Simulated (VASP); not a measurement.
Calculation: r2SCAN meta-GGA, VASP's PBE PAW potentials (set 64) (plane waves; VASP).

VASP ran on this input.

INCAR:
```
SYSTEM = Rb(111) slab
PREC = Normal
ENCUT = 400
EDIFF = 1E-6
NELM = 100
ALGO = Normal
LREAL = .FALSE.
LASPH = .TRUE.
ISMEAR = 1
SIGMA = 0.1
METAGGA = R2SCAN
LMIXTAU = .TRUE.
LMAXMIX = 4
LWAVE = .FALSE.
LCHARG = .FALSE.
NELMIN = 4
LDIPOL = .TRUE.
IDIPOL = 3
DIPOL = 0.5 0.5 0.5
LVHAR = .TRUE.
LORBIT = 11
```

**POSCAR**
```
Rb(111) slab
1.0
  8.1361993231   0.0000000000   0.0000000000
 -4.0680991524   7.0461554609   0.0000000000
  0.0000000000   0.0000000000  25.2386478107
Rb
6
direct
  0.3333330000   0.6666670000   0.3519402253
  0.0000000000   0.0000000000   0.4079945869
  0.6666670000   0.3333330000   0.4552090744
  0.3333330000   0.6666670000   0.5447909256
  0.0000000000   0.0000000000   0.5920054131
  0.6666670000   0.3333330000   0.6480597747
```

**KPOINTS**
```
Automatic mesh
0
Gamma
4 4 1
```

POTCAR, in this order: Rb_sv (PBE.64 set). Program: vasp_std. Read from the step before: WAVECAR.

The resulting files:

### OSZICAR
```
       N       E                     dE             d eps       ncg     rms          rms(c)
DAV:   1    -0.827302602680E+02   -0.82730E+02   -0.72580E-05   256   0.392E-02    0.102E-03
DAV:   2    -0.827302574363E+02    0.28316E-05   -0.56892E-06   216   0.177E-02    0.627E-04
DAV:   3    -0.827302602158E+02   -0.27795E-05   -0.60576E-06   224   0.194E-02    0.327E-04
DAV:   4    -0.827302585774E+02    0.16385E-05   -0.54621E-06   224   0.194E-02    0.381E-04
DAV:   5    -0.827302595208E+02   -0.94342E-06   -0.24968E-06   192   0.129E-02
   1 F= -.82730260E+02 E0= -.82729125E+02  d E =-.340335E-02
```

**OUTCAR**
```
------------------------ aborting loop because EDIFF is reached ----------------------------------------
  FORCE on cell =-STRESS in cart. coord.  units (eV):
  Direction    XX          YY          ZZ          XY          YZ          ZX
  --------------------------------------------------------------------------------------
  Total        0.1928618      0.1928618     -0.1448895      0.0000000     -0.0000000      0.0000000
  in kB        0.2135585      0.2135585     -0.1604382      0.0000000     -0.0000000      0.0000000
  external PRESSURE =       0.0888930 kB  Pullay stress =       0.0000000 kB
  volume of cell :     1446.90
      direct lattice vectors                 reciprocal lattice vectors
     8.136199323  0.000000000  0.000000000     0.122907510  0.070960674  0.000000000
    -4.068099152  7.046155461  0.000000000     0.000000000  0.141921365  0.000000000
     0.000000000  0.000000000 25.238647811     0.000000000  0.000000000  0.039621774
 POSITION                                       TOTAL-FORCE (eV/Angst)
 -----------------------------------------------------------------------------------
     -0.00000      4.69744      8.88250        -0.000000      0.000000      0.011049
      0.00000      0.00000     10.29723        -0.000000      0.000000      0.003098
      4.06810      2.34872     11.48886         0.000000      0.000000      0.019413
     -0.00000      4.69744     13.74979        -0.000000     -0.000000     -0.019413
      0.00000      0.00000     14.94142        -0.000000     -0.000000     -0.003098
      4.06810      2.34872     16.35615        -0.000000     -0.000000     -0.011049
 -----------------------------------------------------------------------------------
    total drift:                                0.000000      0.000000      0.000000
  FREE ENERGIE OF THE ION-ELECTRON SYSTEM (eV)
  ---------------------------------------------------
  free  energy   TOTEN  =       -82.7302595208 eV

  energy  without entropy=      -82.7268561749  energy(sigma->0) =      -82.72912507

 total charge

# of ion       s       p       d       tot
------------------------------------------
    1        1.962   5.385   0.003   7.350
    2        1.966   5.382   0.004   7.351
    3        1.959   5.390   0.005   7.353
    4        1.959   5.390   0.005   7.353
    5        1.966   5.382   0.004   7.351
    6        1.962   5.385   0.003   7.350
--------------------------------------------------
tot         11.772  32.315   0.023  44.110
```
(Selected blocks of OUTCAR.)

This is a static run at fixed positions. Its electronic loop converged, and forces of up to 0.019 eV/Å remain on the atoms.

The cell is a thin slab with vacuum, built from Rb (bcc): (111) face. Its six layers are unevenly spaced, unlike the even (111) stacking of bulk bcc, so it has no bulk-like interior.
